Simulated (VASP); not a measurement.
Level of theory: optB86b-vdW, VASP's PBE PAW potentials (set 64) (plane waves; VASP).

VASP ran on this input.

**POSCAR**
```
BaZrO3
1.0
  4.1685650981   0.0000000000   0.0000000000
  0.0000000000   4.1685650981   0.0000000000
  0.0000000000   0.0000000000   4.1685650981
Ba Zr O
1 1 3
Direct
  0.0000000000   0.0000000000   0.0000000000
  0.5000000000   0.5000000000   0.5000000000
  0.5000000000   0.0000000000   0.5000000000
  0.0000000000   0.5000000000   0.5000000000
  0.5000000000   0.5000000000   0.0000000000
```

File KPOINTS:
```
Automatic mesh
0
Gamma
5 5 5
0 0 0
```

### INCAR
```
LMAXMIX = 4   # l cut-off of mixed one-centre charges
AGGAC = 0.0
LCHARG = .False.
EDIFF = 1E-7   # SCF stop (eV)
GGA = MK
PREC = Accurate
ALGO = Normal
PARAM2 = 1.0
NELM = 100
LUSE_VDW = .True.
LREAL = .False.   # projection in real space or not
SIGMA = 0.05
LWAVE = .False.
LASPH = .True.
SYSTEM = BaZrO3
ENCUT = 520   # plane-wave cut-off (eV)
ISIF = 2
ISMEAR = 0   # Gaussian
PARAM1 = 0.1234
```

POTCAR, in this order: Ba_sv Zr_sv O (PBE.64 set). Program: vasp_std.

Q: Predict the energy per atom (σ→0), pressure.

A: 
energy per atom (σ→0): -6.602 eV/atom
pressure: 5.18 GPa

### OSZICAR
```
...
DAV:   9    -0.330076371346E+02    0.14787E-02   -0.54415E-02   680   0.140E+00    0.453E-01
DAV:  10    -0.330092892278E+02   -0.16521E-02   -0.14483E-02   664   0.111E+00    0.233E-01
DAV:  11    -0.330089385217E+02    0.35071E-03   -0.20301E-03   624   0.403E-01    0.376E-02
DAV:  12    -0.330089857119E+02   -0.47190E-04   -0.14076E-04   600   0.961E-02    0.328E-02
DAV:  13    -0.330089869307E+02   -0.12188E-05   -0.17626E-05   744   0.309E-02    0.475E-03
DAV:  14    -0.330089872943E+02   -0.36357E-06   -0.17527E-06   624   0.106E-02    0.340E-03
DAV:  15    -0.330089873312E+02   -0.36926E-07   -0.49764E-07   624   0.552E-03
   1 F= -.33008987E+02 E0= -.33008987E+02  d E =-.160477E-24
```

The compound is BaZrO3 in the cubic perovskite structure. This cell is one point of a volume scan, at 0.97 of the reference volume.
